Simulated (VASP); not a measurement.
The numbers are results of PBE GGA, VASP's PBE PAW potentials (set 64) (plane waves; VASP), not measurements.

Input for VASP

KPOINTS:
```
K-points
0
gamma
5 5 1
```

File POSCAR:
```
Pd16
1.0
  5.5764177466   0.0000000000   0.0000000000
  0.0000000000   5.5764177466   0.0000000000
  0.0000000000   0.0000000000  20.1058707861
Pd
16
Direct
  0.2500000000   0.2500000000   0.3529120000
  0.7500000000   0.2500000000   0.3529120000
  0.2500000000   0.7500000000   0.3529120000
  0.7500000000   0.7500000000   0.3529120000
  0.0000000000   0.0000000000   0.4509710000
  0.5000000000   0.0000000000   0.4509710000
  0.0000000000   0.5000000000   0.4509710000
  0.5000000000   0.5000000000   0.4509710000
  0.2500000000   0.2500000000   0.5490290000
  0.7500000000   0.2500000000   0.5490290000
  0.2500000000   0.7500000000   0.5490290000
  0.7500000000   0.7500000000   0.5490290000
  0.0000000000   0.0000000000   0.6470880000
  0.5000000000   0.0000000000   0.6470880000
  0.0000000000   0.5000000000   0.6470880000
  0.5000000000   0.5000000000   0.6470880000
```

### INCAR
```
# general
SYSTEM  = Pd16
PREC    = Normal
ENCUT   = 400
LREAL   = F
LASPH   = T

# electronic loop
EDIFF   = 1E-5
NELM    = 100
NELMIN  = 4
ALGO    = Normal
LMAXMIX = 4

# smearing
ISMEAR  = 1
SIGMA   = 0.1

# functional
GGA     = PE

# ions
IBRION  = 2
NSW     = 50
ISIF    = 2
EDIFFG  = -0.03

# output
LWAVE   = T
LCHARG  = F

# other
LDIPOL  = T
IDIPOL  = 3
DIPOL   = 0.5 0.5 0.5
```

POTCAR, in this order: Pd (PBE.64 set). Program: vasp_std.

Output of the run:

OUTCAR:
```
 ion  position               nearest neighbor table
   1  0.250  0.250  0.353-   2 2.79   3 2.79   3 2.79   2 2.79   7 2.79   8 2.79   5 2.79   6 2.79
  LATTYP: Found a simple tetragonal cell.
 ALAT       =     5.5764177466
 C/A-ratio  =     3.6055173231
 Subroutine PRICEL returns following result:
  LATTYP: Found a simple tetragonal cell.
 ALAT       =     2.7882088733
 C/A-ratio  =     7.2110346462
 Subroutine GETGRP returns: Found 16 space group operations
The static configuration has the point symmetry C_4v.
 The point group associated with its full space group is D_4h.
The dynamic configuration has the point symmetry C_4v.
 Subroutine INISYM returns: Found 16 space group operations
 Subroutine IBZKPT returns following result:
 Found      6 irreducible k-points:

 Following reciprocal coordinates:
            Coordinates               Weight
  0.000000  0.000000  0.000000      1.000000
  0.200000  0.000000  0.000000      4.000000
  0.400000  0.000000  0.000000      4.000000
  0.200000  0.200000  0.000000      4.000000
  0.400000  0.200000  0.000000      8.000000
  0.400000  0.400000  0.000000      4.000000
...
```

File OSZICAR:
```
       N       E                     dE             d eps       ncg     rms          rms(c)
DAV:   1     0.915185034131E+03    0.91519E+03   -0.63865E+04  1152   0.118E+03
DAV:   2    -0.266057055079E+02   -0.94179E+03   -0.87623E+03  1312   0.276E+02
DAV:   3    -0.796819923986E+02   -0.53076E+02   -0.46810E+02  1352   0.590E+01
DAV:   4    -0.813576938362E+02   -0.16757E+01   -0.16505E+01  1336   0.111E+01
DAV:   5    -0.814171489212E+02   -0.59455E-01   -0.59433E-01  1568   0.204E+00    0.236E+01
DAV:   6    -0.779315745012E+02    0.34856E+01   -0.12454E+01  1184   0.133E+01    0.122E+01
DAV:   7    -0.795295127809E+02   -0.15979E+01   -0.39909E+00  1328   0.150E+01    0.129E+01
DAV:   8    -0.783217504475E+02    0.12078E+01   -0.77901E+00  1288   0.223E+01    0.933E+00
DAV:   9    -0.775883966376E+02    0.73335E+00   -0.93171E-01  1256   0.689E+00    0.219E+00
DAV:  10    -0.775458480518E+02    0.42549E-01   -0.97374E-02  1384   0.178E+00    0.587E-01
DAV:  11    -0.775440168665E+02    0.18312E-02   -0.70274E-03  1256   0.375E-01    0.475E-01
DAV:  12    -0.775411070533E+02    0.29098E-02   -0.24399E-03  1312   0.217E-01    0.202E-01
DAV:  13    -0.775406548995E+02    0.45215E-03   -0.54787E-04  1312   0.189E-01    0.505E-02
DAV:  14    -0.775403840637E+02    0.27084E-03   -0.64307E-04  1208   0.726E-02    0.489E-02
DAV:  15    -0.775405507336E+02   -0.16667E-03   -0.96038E-05  1200   0.278E-02    0.223E-02
DAV:  16    -0.775407011850E+02   -0.15045E-03   -0.43195E-05   968   0.207E-02    0.122E-02
DAV:  17    -0.775409374387E+02   -0.23625E-03   -0.18173E-05   864   0.131E-02    0.877E-03
DAV:  18    -0.775411641042E+02   -0.22667E-03   -0.35582E-05   920   0.113E-02    0.459E-03
DAV:  19    -0.775413340618E+02   -0.16996E-03   -0.60559E-06   768   0.595E-03    0.237E-03
DAV:  20    -0.775414462216E+02   -0.11216E-03   -0.92687E-06   808   0.371E-03    0.861E-04
DAV:  21    -0.775414678582E+02   -0.21637E-04   -0.14240E-06   736   0.179E-03    0.364E-04
DAV:  22    -0.775414724781E+02   -0.46199E-05   -0.61690E-07   672   0.124E-03
   1 F= -.77541472E+02 E0= -.77532217E+02  d E =-.775415E+02
       N       E                     dE             d eps       ncg     rms          rms(c)
DAV:   1    -0.775455047412E+02   -0.40369E-02   -0.25076E+00  1152   0.435E+00    0.231E-01
DAV:   2    -0.775506974701E+02   -0.51927E-02   -0.39389E-02  1216   0.870E-01    0.480E-01
DAV:   3    -0.775486570790E+02    0.20404E-02   -0.48463E-03  1216   0.607E-01    0.137E-01
DAV:   4    -0.775484827237E+02    0.17436E-03   -0.49707E-04  1168   0.127E-01    0.806E-02
DAV:   5    -0.775484761119E+02    0.66118E-05   -0.57867E-04  1192   0.754E-02    0.521E-02
DAV:   6    -0.775484428895E+02    0.33222E-04   -0.77920E-05  1184   0.626E-02    0.151E-02
DAV:   7    -0.775484388015E+02    0.40880E-05   -0.14060E-05   640   0.156E-02
   2 F= -.77548439E+02 E0= -.77538871E+02  d E =-.696632E-02
       N       E                     dE             d eps       ncg     rms          rms(c)
DAV:   1    -0.775479987755E+02    0.44411E-03   -0.37494E+00  1152   0.532E+00    0.287E-01
DAV:   2    -0.775557184784E+02   -0.77197E-02   -0.59156E-02  1216   0.106E+00    0.581E-01
DAV:   3    -0.775527284763E+02    0.29900E-02   -0.75452E-03  1216   0.745E-01    0.172E-01
DAV:   4    -0.775524560783E+02    0.27240E-03   -0.75538E-04  1200   0.158E-01    0.990E-02
DAV:   5    -0.775524395229E+02    0.16555E-04   -0.86932E-04  1184   0.923E-02    0.625E-02
DAV:   6    -0.775523910243E+02    0.48499E-04   -0.11853E-04  1208   0.760E-02    0.185E-02
DAV:   7    -0.775523854685E+02    0.55558E-05   -0.20980E-05   664   0.193E-02
   3 F= -.77552385E+02 E0= -.77542426E+02  d E =-.109130E-01
       N       E                     dE             d eps       ncg     rms          rms(c)
DAV:   1    -0.775522937051E+02    0.97319E-04   -0.22993E-01  1152   0.132E+00    0.710E-02
DAV:   2    -0.775527643739E+02   -0.47067E-03   -0.36181E-03  1224   0.263E-01    0.143E-01
DAV:   3    -0.775525879234E+02    0.17645E-03   -0.44684E-04  1216   0.183E-01    0.435E-02
DAV:   4    -0.775525719263E+02    0.15997E-04   -0.46097E-05  1160   0.390E-02    0.249E-02
DAV:   5    -0.775525752031E+02   -0.32768E-05   -0.55518E-05  1112   0.238E-02
   4 F= -.77552575E+02 E0= -.77542517E+02  d E =-.111027E-01
       N       E                     dE             d eps       ncg     rms          rms(c)
DAV:   1    -0.775538993283E+02   -0.13274E-02   -0.35163E+00  1152   0.524E+00    0.298E-01
DAV:   2    -0.775617405446E+02   -0.78412E-02   -0.54470E-02  1176   0.108E+00    0.579E-01
DAV:   3    -0.775584306289E+02    0.33099E-02   -0.87658E-03  1224   0.850E-01    0.238E-01
DAV:   4    -0.775580583628E+02    0.37227E-03   -0.71033E-04  1224   0.149E-01    0.126E-01
DAV:   5    -0.775579762897E+02    0.82073E-04   -0.64476E-04  1216   0.139E-01    0.577E-02
DAV:   6    -0.775579627336E+02    0.13556E-04   -0.11132E-04  1176   0.770E-02    0.188E-02
DAV:   7    -0.775579562425E+02    0.64910E-05   -0.12176E-05   632   0.126E-02
   5 F= -.77557956E+02 E0= -.77547548E+02  d E =-.538104E-02
       N       E                     dE             d eps       ncg     rms          rms(c)
DAV:   1    -0.775348273981E+02    0.23135E-01   -0.25254E+01  1152   0.140E+01    0.816E-01
DAV:   2    -0.775914270713E+02   -0.56600E-01   -0.39156E-01  1184   0.289E+00    0.155E+00
DAV:   3    -0.775678936159E+02    0.23533E-01   -0.63634E-02  1224   0.229E+00    0.661E-01
DAV:   4    -0.775649175339E+02    0.29761E-02   -0.52479E-03  1200   0.415E-01    0.336E-01
DAV:   5    -0.775640796733E+02    0.83786E-03   -0.46458E-03  1224   0.366E-01    0.152E-01
DAV:   6    -0.775639550872E+02    0.12459E-03   -0.75294E-04  1224   0.204E-01    0.500E-02
DAV:   7    -0.775639172738E+02    0.37813E-04   -0.85888E-05  1176   0.338E-02    0.204E-02
DAV:   8    -0.775639162847E+02    0.98909E-06   -0.25940E-05   840   0.158E-02
   6 F= -.77563916E+02 E0= -.77553020E+02  d E =-.113411E-01
```

OUTCAR:
```
------------------------ aborting loop because EDIFF is reached ----------------------------------------
  FORCE on cell =-STRESS in cart. coord.  units (eV):
  Direction    XX          YY          ZZ          XY          YZ          ZX
  --------------------------------------------------------------------------------------
  Total       -8.0853791     -8.0853791     -0.8186201      0.0000000      0.0000000      0.0000000
  in kB      -20.7194147    -20.7194147     -2.0977778      0.0000000      0.0000000      0.0000000
  external PRESSURE =     -14.5122024 kB  Pullay stress =       0.0000000 kB
  volume of cell :      625.22
      direct lattice vectors                 reciprocal lattice vectors
     5.576417747  0.000000000  0.000000000     0.179326594  0.000000000  0.000000000
     0.000000000  5.576417747  0.000000000     0.000000000  0.179326594  0.000000000
     0.000000000  0.000000000 20.105870786     0.000000000  0.000000000  0.049736717
 POSITION                                       TOTAL-FORCE (eV/Angst)
 -----------------------------------------------------------------------------------
      1.39410      1.39410      7.13912         0.000000     -0.000000     -0.004053
      4.18231      1.39410      7.13912         0.000000     -0.000000     -0.004053
      1.39410      4.18231      7.13912        -0.000000      0.000000     -0.004053
      4.18231      4.18231      7.13912        -0.000000      0.000000     -0.004053
      5.57642      0.00000      9.07847        -0.000000     -0.000000     -0.004337
      2.78821      0.00000      9.07847         0.000000     -0.000000     -0.004337
      0.00000      2.78821      9.07847        -0.000000      0.000000     -0.004337
      2.78821      2.78821      9.07847        -0.000000      0.000000     -0.004337
      1.39410      1.39410     11.02740         0.000000     -0.000000      0.004337
      4.18231      1.39410     11.02740        -0.000000     -0.000000      0.004337
      1.39410      4.18231     11.02740         0.000000      0.000000      0.004337
      4.18231      4.18231     11.02740         0.000000      0.000000      0.004337
      0.00000      0.00000     12.96675         0.000000     -0.000000      0.004053
      2.78821      5.57642     12.96675         0.000000     -0.000000      0.004053
      0.00000      2.78821     12.96675         0.000000      0.000000      0.004053
      2.78821      2.78821     12.96675        -0.000000      0.000000      0.004053
 -----------------------------------------------------------------------------------
    total drift:                                0.000000      0.000000      0.000000
  FREE ENERGIE OF THE ION-ELECTRON SYSTEM (eV)
  ---------------------------------------------------
  free  energy   TOTEN  =       -77.5639162847 eV

  energy  without entropy=      -77.5312272684  energy(sigma->0) =      -77.55301995

 reached required accuracy - stopping structural energy minimisation
```
(Selected blocks of OUTCAR.)

File CONTCAR:
```
Pd16
   1.00000000000000
     5.5764177465999998    0.0000000000000000    0.0000000000000000
     0.0000000000000000    5.5764177465999998    0.0000000000000000
     0.0000000000000000    0.0000000000000000   20.1058707860999988
  Pd
    16
Direct
     0.2500000000000000    0.2500000000000000    0.3550762602398879
     0.7500000000000000    0.2500000000000000    0.3550762602398879
     0.2500000000000000    0.7500000000000000    0.3550762602398879
     0.7500000000000000    0.7500000000000000    0.3550762602398879
     1.0000000000000000    0.0000000000000000    0.4515334236819010
     0.5000000000000000    0.0000000000000000    0.4515334236819010
     0.0000000000000000    0.5000000000000000    0.4515334236819010
     0.5000000000000000    0.5000000000000000    0.4515334236819010
     0.2500000000000000    0.2500000000000000    0.5484665763180990
     0.7500000000000000    0.2500000000000000    0.5484665763180990
     0.2500000000000000    0.7500000000000000    0.5484665763180990
     0.7500000000000000    0.7500000000000000    0.5484665763180990
     0.0000000000000000    0.0000000000000000    0.6449237397601121
     0.5000000000000000    1.0000000000000000    0.6449237397601121
     0.0000000000000000    0.5000000000000000    0.6449237397601121
     0.5000000000000000    0.5000000000000000    0.6449237397601121
```

The cell is a thin slab with vacuum, built from Pd (fcc): (100) face.
